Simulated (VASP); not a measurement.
A convergence study with VASP on SiRu (space group Pm-3m): one setting is varied, all else stays as given below, so the limit is that of these other settings.

```yaml
crystal:
  lattice:
    - [2.91612, 0.00000, 0.00000]
    - [0.00000, 2.91612, 0.00000]
    - [0.00000, 0.00000, 2.91612]
  atoms:
    - { symbol: Si, position: [0.50000, 0.50000, 0.50000] }
    - { symbol: Ru, position: [0.00000, 0.00000, 0.00000] }
```

Calculation: PBE GGA, VASP's PBE PAW potentials (set 64) (plane waves; VASP). The tightest run used: 550 eV cut-off, 22×22×22 Γ-centred mesh, first-order Methfessel-Paxton smearing of 0.10 eV, potentials Si Ru_pv.

| setting | E (eV/atom) | pressure (GPa) | irreducible k-points |
|---|---|---|---|
| 1×1×1 mesh | -3.0099 | 41.20 | 1 |
| 2×2×2 mesh | -7.6045 | 24.05 | 4 |
| 3×3×3 mesh | -7.8877 | 4.22 | 4 |
| 4×4×4 mesh | -7.8552 | 8.42 | 10 |
| 5×5×5 mesh | -7.9490 | 5.31 | 10 |
| 6×6×6 mesh | -7.9556 | 5.89 | 20 |
| 7×7×7 mesh | -7.9287 | 6.77 | 20 |
| 8×8×8 mesh | -7.9541 | 4.92 | 35 |
| 9×9×9 mesh | -7.9462 | 5.71 | 35 |
| 10×10×10 mesh | -7.9546 | 5.59 | 56 |
| 11×11×11 mesh | -7.9469 | 5.34 | 56 |

These are the cheaper rows. Estimate the results at 22×22×22 mesh, and how far the last row shown lies from them.

```csv
quantity,tightest run,last row shown is off by
E (eV/atom),-7.9509,0.0040
pressure (GPa),5.39,-0.05
```

Left out are rungs that failed or repeat a setting and relaxations that didn't move; long series are thinned to 24 rows.

The structure comes from a computed database's SiRu entry (Pm-3m); how it stands against other phases isn't given here. The cell was not relaxed at this level.
